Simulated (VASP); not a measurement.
# Si (a cell with a defect) in VASP: further runs, part 2 of 2

VASP 6.6.1. The steps go on from the part before.

## 3. Single point, PBE+D3(BJ), collinear spin

INCAR reads:

```
SYSTEM = Si
PREC = Accurate
ENCUT = 520
EDIFF = 1E-6
ISMEAR = 0
SIGMA = 0.05
LREAL = Auto
LASPH = .True.
NELM = 150
ALGO = Normal
ISIF = 2
LWAVE = .False.
LCHARG = .True.
ISPIN = 2
MAGMOM = 0 0 0 0 0 0 0 0 0 0 0.16 0 0 0 0 0 0 0 0 0 0 0 0 0 0 0 0 0 0.16 0 0 0 0 0 0 0 0 0 0 0 0 0 0 0 0 0 0 0 0 0 0 0 0 0 0 0 0 0 0.16 0.16 0 0 0
LORBIT = 11
GGA = PE
IVDW = 12
LELF = .True.
LVHAR = .True.
NBANDS = 167
NELECT = 253.0
```

KPOINTS reads:

```
Automatic mesh
0
Gamma
  1 1 1
  0 0 0
```

POSCAR reads:

```
Si
1.0
   10.8600000000      0.0000000000      0.0000000000
    0.0000000000     10.8600000000      0.0000000000
    0.0000000000      0.0000000000     10.8600000000
Si
63
Direct
    0.5005209945     -0.0026697974     -0.0026697053
    0.6244416206      0.1240743094      0.1240744015
    0.7496702578      0.2496883978     -0.0003298343
    0.8750210866      0.3749786372      0.1250213628
    0.7496702578     -0.0003297422      0.2496887661
    0.8750214549      0.1250214549      0.3749785451
   -0.0003116022     -0.0003297422     -0.0003298343
    0.1249786372      0.1250210866      0.1250213628
    0.2503297422      0.2503111418     -0.0003297422
    0.3755581031      0.3759253223      0.1240746777
    0.4994784530      0.5026697053     -0.0026697053
    0.6247566298      0.6252430939      0.1245240331
    0.7473302026      0.7505209945     -0.0026697053
    0.8740743094      0.8744416206      0.1240744015
    0.2503298343     -0.0003297422      0.2503116022
    0.3755587477      0.1240749540      0.3759250460
    0.5000003683      0.2500002762      0.2499997238
    0.6244416206      0.3759255985      0.3759256906
    0.7496702578      0.5003298343      0.2503116022
    0.8740749540      0.6255587477      0.3759250460
    0.4994787293     -0.0026695212      0.5026695212
    0.6247567219      0.1245239411      0.6252432781
    0.7496702578      0.2503112339      0.5003297422
    0.8740743094      0.3759255985      0.6255583794
    0.7473304788     -0.0026695212      0.7505212707
    0.8740749540      0.1240749540      0.8744412523
    0.0003111418      0.5003297422     -0.0003297422
    0.1259253223      0.6255581031      0.1240746777
    0.2526697053      0.7494784530     -0.0026697053
    0.3752430939      0.8747566298      0.1245240331
    0.0000000921      0.2500000921      0.2499999079
    0.1249786372      0.3749786372      0.3749789134
    0.2503297422      0.5003297422      0.2496888582
    0.3752433702      0.6252433702      0.3754759669
    0.5000000921      0.7500000921      0.2500000000
    0.6247567219      0.8747567219      0.3754760589
    0.0003112339     -0.0003297422      0.5003297422
    0.1259255985      0.1240743094      0.6255583794
    0.2503298343      0.2496883978      0.5003297422
    0.3752430939      0.3754759669      0.6252433702
    0.5005209945      0.5026697053      0.5026697974
    0.6172379374      0.6327621547      0.6327620626
    0.7473304788      0.7494787293      0.5026695212
    0.8745239411      0.8747567219      0.6252432781
    0.2526697053     -0.0026697974      0.7494790055
    0.3752433702      0.1245240331      0.8747566298
    0.5000000921      0.2500000000      0.7499999079
    0.6247566298      0.3754759669      0.8747569061
    0.7473302026      0.5026697053      0.7494790055
    0.8745240331      0.6252433702      0.8747566298
    0.0000002762      0.7500003683      0.2499997238
    0.1259255985      0.8744416206      0.3759256906
   -0.0003116022      0.5003298343      0.5003297422
    0.1254759669      0.6252430939      0.6252433702
    0.2526697053      0.7505209945      0.5026697974
    0.3827621547      0.8672379374      0.6327620626
    0.0000002762      0.2500002762      0.7499996317
    0.1259253223      0.3759253223      0.8744418969
    0.2526697053      0.5026697053      0.7505215470
    0.3827622468      0.6327622468      0.8672377532
    0.6172379374      0.8672379374      0.8672378453
    0.0000000000      0.7500000921      0.7499999079
    0.1254759669      0.8747566298      0.8747569061
```

Potentials or basis: VASP PAW PBE potentials, release 64 (Si).

Started as:

```bash
> cat potpaw_PBE.64/Si/POTCAR > POTCAR
> mpirun -np 1 vasp_gam > vasp.out
```

Wall time 13 min (1 thread of Intel Xeon Platinum 8259CL at 2.50GHz (Skylake/Cascade Lake), shared host); peak memory 1.4 GiB.

The run converged. Its results:

```yaml
Free_energy: -345.7591 eV
Largest_force: 0.029 eV/Å
Net_moment: 3.00 μB per cell
Site_moments: Si +0.02, +0.00, +0.01, -0.00, +0.16 (each value once) μB
Valence_electrons_inside_the_program's_atomic_spheres: Si 1.69, 1.70, 1.65 (each value once)
Dispersion_energy_per_atom: -0.317 eV
```

Forces on the atoms (eV/Å):
```
Si  -0.002 -0.018 -0.018
Si  -0.005  0.003  0.003
Si  -0.002  0.004 -0.002
Si   0.000  0.000  0.000
Si  -0.002 -0.002  0.004
Si   0.000  0.000  0.000
Si   0.004 -0.002 -0.002
Si   0.000  0.000  0.000
Si   0.002 -0.004 -0.002
Si   0.006 -0.003  0.003
Si   0.002  0.018 -0.018
Si  -0.004  0.004 -0.004
Si  -0.018 -0.002 -0.018
Si   0.003 -0.005  0.003
Si   0.002 -0.002 -0.004
Si   0.005  0.003 -0.003
Si   0.000  0.000  0.000
Si  -0.005 -0.003 -0.003
Si  -0.002  0.002 -0.004
Si   0.003  0.005 -0.003
Si   0.002 -0.018  0.018
Si  -0.004 -0.004  0.004
Si  -0.002 -0.004  0.002
Si   0.003 -0.003  0.005
Si  -0.018 -0.018 -0.002
Si   0.003  0.003 -0.005
Si  -0.004  0.002 -0.002
Si  -0.003  0.006  0.003
Si   0.018  0.002 -0.018
Si   0.004 -0.004 -0.004
Si   0.000  0.000  0.000
Si   0.000  0.000  0.000
Si   0.002  0.002  0.004
Si   0.004  0.004  0.004
Si   0.000  0.000  0.000
Si  -0.004 -0.004  0.004
Si  -0.004 -0.002  0.002
Si  -0.003  0.003  0.005
Si   0.002  0.004  0.002
Si   0.004  0.004  0.004
Si  -0.002  0.018  0.018
Si   0.017 -0.017 -0.017
Si  -0.018  0.002  0.018
Si  -0.004 -0.004  0.004
Si   0.018 -0.018  0.002
Si   0.004 -0.004 -0.004
Si   0.000  0.000  0.000
Si  -0.004  0.004 -0.004
Si  -0.018  0.018  0.002
Si  -0.004  0.004 -0.004
Si   0.000  0.000  0.000
Si  -0.003 -0.005 -0.003
Si   0.004  0.002  0.002
Si   0.004  0.004  0.004
Si   0.018 -0.002  0.018
Si  -0.017  0.017 -0.017
Si   0.000  0.000  0.000
Si  -0.003 -0.003 -0.006
Si   0.018  0.018 -0.002
Si  -0.017 -0.017  0.017
Si   0.017  0.017  0.017
Si   0.000  0.000  0.000
Si   0.004 -0.004 -0.004
```

Levels at points of the mesh, in eV from the Fermi level:
Spin up:
```csv
k point,band 124,band 125,band 126,band 127,band 128,band 129,band 130,band 131,band 132,band 133
"(0.00, 0.00, 0.00)",-0.92,-0.92,-0.11,-0.11,-0.11,0.11,0.11,0.16,0.16,0.16
```
Spin down:
```
           k point  band 122  band 123  band 124  band 125  band 126  band 127  band 128  band 129
(0.00, 0.00, 0.00)     -1.70     -0.81     -0.81     -0.81      0.14      0.14      0.14      0.14
```

Caveat: the k points lie up to 0.58 Å⁻¹ apart; the cell carries a net charge on a neutralising background, which shifts energy and pressure; the cell is charged against a uniform background, so pressure and absolute levels hang on convention.
